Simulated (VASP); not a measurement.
OSZICAR of a VASP run on Mn3Ge (space group Fm-3m):

### OSZICAR
```
       N       E                     dE             d eps       ncg     rms          rms(c)
DAV:   1     0.473917161311E+03    0.47392E+03   -0.20698E+04  2867   0.222E+03
DAV:   2     0.126809166152E+02   -0.46124E+03   -0.43888E+03  2373   0.531E+02
DAV:   3    -0.352399232929E+02   -0.47921E+02   -0.46494E+02  2563   0.153E+02
DAV:   4    -0.364793814117E+02   -0.12395E+01   -0.12373E+01  2511   0.270E+01
DAV:   5    -0.365002064104E+02   -0.20825E-01   -0.20824E-01  2614   0.373E+00    0.282E+01
DAV:   6    -0.387016875617E+02   -0.22015E+01   -0.27708E+01  2530   0.524E+01    0.324E+01
DAV:   7    -0.395344305925E+02   -0.83274E+00   -0.68088E+01  2429   0.412E+01    0.290E+01
DAV:   8    -0.355079068487E+02    0.40265E+01   -0.83266E+00  2470   0.280E+01    0.698E+00
DAV:   9    -0.355425139638E+02   -0.34607E-01   -0.64170E-01  2486   0.627E+00    0.358E+00
DAV:  10    -0.355983591254E+02   -0.55845E-01   -0.12951E-01  2568   0.310E+00    0.338E+00
DAV:  11    -0.356888230287E+02   -0.90464E-01   -0.12913E-01  2666   0.303E+00    0.211E+00
DAV:  12    -0.357327179963E+02   -0.43895E-01   -0.80745E-02  2779   0.289E+00    0.147E+00
DAV:  13    -0.357475059551E+02   -0.14788E-01   -0.27341E-02  2546   0.113E+00    0.124E+00
DAV:  14    -0.357717029622E+02   -0.24197E-01   -0.34705E-02  2686   0.149E+00    0.996E-01
DAV:  15    -0.357893184617E+02   -0.17615E-01   -0.30992E-02  2640   0.134E+00    0.815E-01
DAV:  16    -0.357927161538E+02   -0.33977E-02   -0.12387E-01  2597   0.289E+00    0.106E+00
DAV:  17    -0.357988769281E+02   -0.61608E-02   -0.51912E-02  2530   0.225E+00    0.481E-01
DAV:  18    -0.358017014262E+02   -0.28245E-02   -0.50116E-03  2536   0.653E-01    0.275E-01
DAV:  19    -0.358022809408E+02   -0.57951E-03   -0.11741E-03  2864   0.263E-01    0.164E-01
DAV:  20    -0.358024743027E+02   -0.19336E-03   -0.71145E-04  2579   0.189E-01    0.559E-02
DAV:  21    -0.358025151251E+02   -0.40822E-04   -0.14993E-04  2485   0.118E-01    0.137E-02
DAV:  22    -0.358025101876E+02    0.49376E-05   -0.24873E-05  2462   0.434E-02    0.215E-02
DAV:  23    -0.358025134760E+02   -0.32884E-05   -0.36003E-05  2478   0.582E-02    0.149E-02
DAV:  24    -0.358025157527E+02   -0.22768E-05   -0.34785E-06  1959   0.191E-02    0.306E-03
DAV:  25    -0.358025158167E+02   -0.63992E-07   -0.19735E-07  1249   0.337E-03
   1 F= -.35802516E+02 E0= -.35739732E+02  d E =-.125567E+00  mag=     1.1456
```

**Question.** Which electronic solver shows in the log?

**Answer.** It is blocked Davidson (ALGO = Normal, or the opening steps of other solvers). The INCAR had ALGO = Normal.

**Question.** How was spin treated?

**Answer.** Collinear spin (ISPIN = 2): the summary line carries one mag value, 1.15 μB in the cell.

**Question.** Can the final energy be trusted as converged?

**Answer.** The calculation finished and met its thresholds. It stopped with EDIFF = 1E-6, NELM = 100 (LDA (Ceperley-Alder, Perdew-Zunger), plane waves, VASP's LDA PAW potentials (set 64)).   The run has a spin-polarised start. The moments ended ferrimagnetic (about -0.67, -0.67 and 2.40 μB on the three Mn atoms). Other spin orders were not tried in this run.

The structure comes from a computed database's Mn3Ge entry (Fm-3m); how it stands against other phases isn't given here. The cell was not relaxed at this level. The k-mesh is coarse (spacing up to 0.31 per Å, 2π included), so the numbers may not be converged in it. The run is one of a series of settings (KPOINTS 6×6×6 Γ-centred mesh against the base run), some of them coarse on purpose.
